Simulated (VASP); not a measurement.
A convergence study with VASP on MoSi2 (MoSi2 type): one setting is varied, all else stays as given below, so the limit is that of these other settings. The cell's lengths are 1 % over those of the tabulated start and one atom is moved, so it is off equilibrium.

```yaml
crystal:
  lattice:
    - [-1.62105, 1.62105, 3.96425]
    - [1.62105, -1.62105, 3.96425]
    - [1.62105, 1.62105, -3.96425]
  atoms:
    - { symbol: Si, position: [0.66500, 0.66500, 0.00000] }
    - { symbol: Si, position: [0.33500, 0.33500, 0.00000] }
    - { symbol: Mo, position: [0.00000, 0.01869, 0.01869] }
```

The numbers are results of PBE GGA, VASP's PBE PAW potentials (set 64) (plane waves; VASP 6.6.1), not measurements. The tightest run used: 700 eV cut-off, 15×15×15 Γ-centred mesh, first-order Methfessel-Paxton smearing of 0.10 eV, potentials Si Mo_sv.

| setting | E (eV/atom) | pressure (GPa) | largest force (eV/Å) | plane waves |
|---|---|---|---|---|
| ENCUT = 150 | -6.6309 | -200.37 | 0.477 | 185 |
| ENCUT = 200 | -7.6358 | -32.87 | 0.482 | 279 |
| ENCUT = 250 | -7.7297 | -6.05 | 0.515 | 382 |
| ENCUT = 300 | -7.7393 | -4.38 | 0.512 | 511 |
| ENCUT = 350 | -7.7423 | -4.74 | 0.511 | 631 |
| ENCUT = 400 | -7.7437 | -4.47 | 0.509 | 779 |

These are the cheaper rows. Estimate the results at ENCUT = 700, and how far the last row shown lies from them.

| quantity | tightest run | last row shown is off by |
|---|---|---|
| E (eV/atom) | -7.7447 | 0.0010 |
| pressure (GPa) | -4.07 | -0.40 |
| largest force (eV/Å) | 0.508 | 0.001 |

Left out are rungs that failed or repeat a setting and relaxations that didn't move; long series are thinned to 24 rows.

The compound is MoSi2 in the MoSi2 type structure. The cell was not relaxed at this level, forces remain on its atoms.
